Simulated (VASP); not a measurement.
OSZICAR of a VASP run on Pb32Te31:

OSZICAR:
```
...
RMM:   6    -0.223425987426E+03    0.65432E+01   -0.14039E+01   768   0.394E+00    0.275E+01
RMM:   7    -0.223914660609E+03   -0.48867E+00   -0.23661E+01   784   0.458E+00    0.887E+00
RMM:   8    -0.223558088777E+03    0.35657E+00   -0.16566E+00   787   0.192E+00    0.604E+00
RMM:   9    -0.223263297445E+03    0.29479E+00   -0.66014E-01   776   0.985E-01    0.419E+00
RMM:  10    -0.223219775988E+03    0.43521E-01   -0.39939E-01   786   0.633E-01    0.927E-01
RMM:  11    -0.223224428879E+03   -0.46529E-02   -0.11562E-01   866   0.332E-01    0.413E-01
RMM:  12    -0.223226268975E+03   -0.18401E-02   -0.19135E-02   935   0.134E-01    0.405E-01
RMM:  13    -0.223226397659E+03   -0.12868E-03   -0.30756E-03   867   0.584E-02    0.286E-01
RMM:  14    -0.223226520606E+03   -0.12295E-03   -0.25056E-03   775   0.590E-02    0.168E-01
RMM:  15    -0.223226523443E+03   -0.28372E-05   -0.69961E-04   833   0.279E-02    0.149E-01
RMM:  16    -0.223226476448E+03    0.46995E-04   -0.24879E-04   717   0.161E-02    0.580E-02
RMM:  17    -0.223226478896E+03   -0.24480E-05   -0.17478E-04   694   0.109E-02    0.200E-02
RMM:  18    -0.223226484123E+03   -0.52261E-05   -0.48506E-05   499   0.573E-03
   1 F= -.22322648E+03 E0= -.22318985E+03  d E =-.223226E+03  mag=     3.0000
       N       E                     dE             d eps       ncg     rms          rms(c)
DAV:   1    -0.223281530235E+03   -0.55051E-01   -0.52766E-01   896   0.101E+00    0.416E-01
RMM:   2    -0.223283673469E+03   -0.21432E-02   -0.26528E-02   762   0.236E-01    0.125E-01
RMM:   3    -0.223284234346E+03   -0.56088E-03   -0.55696E-03   841   0.906E-02    0.120E-01
RMM:   4    -0.223284308248E+03   -0.73902E-04   -0.93930E-04   830   0.350E-02    0.824E-02
RMM:   5    -0.223284311686E+03   -0.34385E-05   -0.17757E-04   776   0.174E-02    0.323E-02
RMM:   6    -0.223284317230E+03   -0.55437E-05   -0.51268E-05   545   0.952E-03
   2 F= -.22328432E+03 E0= -.22324801E+03  d E =-.578331E-01  mag=     3.0000
       N       E                     dE             d eps       ncg     rms          rms(c)
DAV:   1    -0.223408346599E+03   -0.12403E+00   -0.47013E+00   816   0.305E+00    0.133E+00
RMM:   2    -0.223427287440E+03   -0.18941E-01   -0.23413E-01   763   0.709E-01    0.382E-01
RMM:   3    -0.223432014218E+03   -0.47268E-02   -0.47423E-02   839   0.269E-01    0.374E-01
RMM:   4    -0.223432571052E+03   -0.55683E-03   -0.72711E-03   842   0.103E-01    0.261E-01
RMM:   5    -0.223432579157E+03   -0.81046E-05   -0.14666E-03   826   0.521E-02    0.946E-02
RMM:   6    -0.223432623204E+03   -0.44047E-04   -0.45304E-04   834   0.282E-02    0.491E-02
RMM:   7    -0.223432626460E+03   -0.32556E-05   -0.96019E-05   656   0.129E-02
   3 F= -.22343263E+03 E0= -.22339712E+03  d E =-.206142E+00  mag=     3.0000
       N       E                     dE             d eps       ncg     rms          rms(c)
DAV:   1    -0.223490022664E+03   -0.57399E-01   -0.18679E+01   804   0.611E+00    0.309E+00
RMM:   2    -0.223566410633E+03   -0.76388E-01   -0.91636E-01   758   0.142E+00    0.903E-01
RMM:   3    -0.223583875805E+03   -0.17465E-01   -0.16931E-01   839   0.543E-01    0.834E-01
RMM:   4    -0.223585835044E+03   -0.19592E-02   -0.24722E-02   852   0.207E-01    0.584E-01
RMM:   5    -0.223585932188E+03   -0.97145E-04   -0.60466E-03   804   0.113E-01    0.106E-01
RMM:   6    -0.223586076175E+03   -0.14399E-03   -0.17759E-03   877   0.572E-02    0.863E-02
RMM:   7    -0.223586101031E+03   -0.24856E-04   -0.46330E-04   867   0.251E-02    0.614E-02
RMM:   8    -0.223586117411E+03   -0.16380E-04   -0.15066E-04   679   0.139E-02    0.336E-02
RMM:   9    -0.223586130714E+03   -0.13302E-04   -0.62497E-05   512   0.838E-03    0.148E-02
RMM:  10    -0.223586134078E+03   -0.33643E-05   -0.27613E-05   430   0.416E-03
   4 F= -.22358613E+03 E0= -.22355107E+03  d E =-.359650E+00  mag=     3.0000
       N       E                     dE             d eps       ncg     rms          rms(c)
DAV:   1    -0.223585800949E+03    0.32976E-03   -0.94147E-01   856   0.138E+00    0.714E-01
RMM:   2    -0.223589966899E+03   -0.41659E-02   -0.48019E-02   760   0.323E-01    0.251E-01
RMM:   3    -0.223591042277E+03   -0.10754E-02   -0.99093E-03   853   0.124E-01    0.218E-01
RMM:   4    -0.223591140664E+03   -0.98386E-04   -0.12506E-03   843   0.470E-02    0.151E-01
RMM:   5    -0.223591150474E+03   -0.98104E-05   -0.37277E-04   782   0.276E-02    0.301E-02
RMM:   6    -0.223591164876E+03   -0.14402E-04   -0.10931E-04   692   0.142E-02    0.227E-02
RMM:   7    -0.223591165249E+03   -0.37272E-06   -0.20796E-05   458   0.625E-03
   5 F= -.22359117E+03 E0= -.22355597E+03  d E =-.364681E+00  mag=     3.0000
       N       E                     dE             d eps       ncg     rms          rms(c)
DAV:   1    -0.223590069130E+03    0.10957E-02   -0.58318E-01   840   0.108E+00    0.569E-01
RMM:   2    -0.223592687141E+03   -0.26180E-02   -0.29894E-02   759   0.255E-01    0.204E-01
RMM:   3    -0.223593363634E+03   -0.67649E-03   -0.60708E-03   852   0.983E-02    0.175E-01
RMM:   4    -0.223593429303E+03   -0.65669E-04   -0.77705E-04   835   0.372E-02    0.123E-01
RMM:   5    -0.223593439458E+03   -0.10155E-04   -0.22608E-04   763   0.220E-02    0.285E-02
RMM:   6    -0.223593452449E+03   -0.12991E-04   -0.74169E-05   612   0.117E-02    0.189E-02
RMM:   7    -0.223593453008E+03   -0.55882E-06   -0.14498E-05   443   0.513E-03
   6 F= -.22359345E+03 E0= -.22355812E+03  d E =-.366969E+00  mag=     3.0000
       N       E                     dE             d eps       ncg     rms          rms(c)
DAV:   1    -0.223608011887E+03   -0.14559E-01   -0.32011E+00   756   0.273E+00    0.106E+00
RMM:   2    -0.223624009748E+03   -0.15998E-01   -0.21381E-01   768   0.690E-01    0.371E-01
RMM:   3    -0.223627542437E+03   -0.35327E-02   -0.42171E-02   840   0.274E-01    0.367E-01
RMM:   4    -0.223627740095E+03   -0.19766E-03   -0.40728E-03   816   0.105E-01    0.287E-01
RMM:   5    -0.223627653848E+03    0.86247E-04   -0.14749E-03   785   0.589E-02    0.120E-01
RMM:   6    -0.223627708632E+03   -0.54784E-04   -0.54159E-04   833   0.338E-02    0.559E-02
RMM:   7    -0.223627682355E+03    0.26277E-04   -0.11906E-04   695   0.154E-02    0.363E-02
RMM:   8    -0.223627679753E+03    0.26020E-05   -0.15165E-04   645   0.109E-02    0.144E-02
RMM:   9    -0.223627682015E+03   -0.22619E-05   -0.13796E-05   450   0.532E-03
   7 F= -.22362768E+03 E0= -.22359255E+03  d E =-.342290E-01  mag=     3.0000
       N       E                     dE             d eps       ncg     rms          rms(c)
DAV:   1    -0.223628306711E+03   -0.62696E-03   -0.59864E-02   872   0.373E-01    0.145E-01
RMM:   2    -0.223628613671E+03   -0.30696E-03   -0.40277E-03   770   0.945E-02    0.527E-02
RMM:   3    -0.223628683560E+03   -0.69889E-04   -0.80065E-04   834   0.376E-02    0.511E-02
RMM:   4    -0.223628688367E+03   -0.48064E-05   -0.78738E-05   638   0.146E-02
   8 F= -.22362869E+03 E0= -.22359357E+03  d E =-.352354E-01  mag=     3.0000
       N       E                     dE             d eps       ncg     rms          rms(c)
DAV:   1    -0.223627910134E+03    0.77343E-03   -0.23693E-01   792   0.744E-01    0.289E-01
RMM:   2    -0.223629084027E+03   -0.11739E-02   -0.15909E-02   768   0.188E-01    0.110E-01
RMM:   3    -0.223629355412E+03   -0.27138E-03   -0.32199E-03   843   0.754E-02    0.106E-01
RMM:   4    -0.223629373372E+03   -0.17960E-04   -0.31660E-04   799   0.291E-02    0.815E-02
RMM:   5    -0.223629370688E+03    0.26838E-05   -0.11460E-04   728   0.164E-02    0.329E-02
RMM:   6    -0.223629375701E+03   -0.50126E-05   -0.35102E-05   521   0.928E-03
   9 F= -.22362938E+03 E0= -.22359429E+03  d E =-.359227E-01  mag=     3.0000
       N       E                     dE             d eps       ncg     rms          rms(c)
DAV:   1    -0.223635222155E+03   -0.58515E-02   -0.11279E+00   756   0.165E+00    0.657E-01
RMM:   2    -0.223640680161E+03   -0.54580E-02   -0.78349E-02   765   0.421E-01    0.227E-01
RMM:   3    -0.223641996564E+03   -0.13164E-02   -0.16172E-02   836   0.170E-01    0.205E-01
RMM:   4    -0.223642056905E+03   -0.60342E-04   -0.16925E-03   809   0.668E-02    0.163E-01
RMM:   5    -0.223641990794E+03    0.66111E-04   -0.61813E-04   778   0.382E-02    0.700E-02
RMM:   6    -0.223642013461E+03   -0.22667E-04   -0.25995E-04   807   0.226E-02    0.321E-02
RMM:   7    -0.223642002162E+03    0.11299E-04   -0.49285E-05   559   0.102E-02    0.196E-02
RMM:   8    -0.223642001676E+03    0.48535E-06   -0.68463E-05   584   0.717E-03
  10 F= -.22364200E+03 E0= -.22360740E+03  d E =-.126260E-01  mag=     3.0000
       N       E                     dE             d eps       ncg     rms          rms(c)
DAV:   1    -0.223641184199E+03    0.81796E-03   -0.28365E-01   782   0.828E-01    0.330E-01
RMM:   2    -0.223642541517E+03   -0.13573E-02   -0.19585E-02   765   0.211E-01    0.114E-01
RMM:   3    -0.223642877754E+03   -0.33624E-03   -0.41411E-03   837   0.850E-02    0.103E-01
RMM:   4    -0.223642893447E+03   -0.15693E-04   -0.43285E-04   804   0.335E-02    0.814E-02
RMM:   5    -0.223642877973E+03    0.15473E-04   -0.15570E-04   746   0.191E-02    0.351E-02
RMM:   6    -0.223642883341E+03   -0.53677E-05   -0.60180E-05   605   0.112E-02
  11 F= -.22364288E+03 E0= -.22360851E+03  d E =-.135076E-01  mag=     3.0000
       N       E                     dE             d eps       ncg     rms          rms(c)
DAV:   1    -0.223643009051E+03   -0.13108E-03   -0.24600E-02   840   0.243E-01    0.958E-02
RMM:   2    -0.223643127298E+03   -0.11825E-03   -0.15859E-03   765   0.608E-02    0.343E-02
RMM:   3    -0.223643151045E+03   -0.23747E-04   -0.29744E-04   816   0.240E-02    0.289E-02
RMM:   4    -0.223643151919E+03   -0.87440E-06   -0.30191E-05   501   0.930E-03
  12 F= -.22364315E+03 E0= -.22360871E+03  d E =-.137762E-01  mag=     3.0000
```

Question: Which electronic solver shows in the log?

Answer: It is blocked Davidson (DAV) for the opening of each ionic step and then RMM-DIIS (RMM), the pattern of ALGO = Fast. The INCAR had ALGO = Fast.

Question: How was spin treated?

Answer: Collinear spin (ISPIN = 2): the summary line carries one mag value, 3.00 μB in the cell.

Question: Can the final energy be trusted as converged?

Answer: Self-consistency was reached. It stopped with EDIFF = 1E-5, NELM = 100, NSW = 60 and EDIFFG = -0.03 after 12 ionic steps (PBE GGA, plane waves, VASP's PBE PAW potentials (set 64)). The cell is charged, with a uniform compensating background. The supercell is sampled at Γ alone, which is coarse: total energies, pressure and levels can be off, energies of defects by several tenths of an eV.

The cell is a supercell with a defect, built from PbTe (rock salt): vac_Te, charge +1. The total moment is imposed (NUPDOWN), so this need not be the lowest spin state.
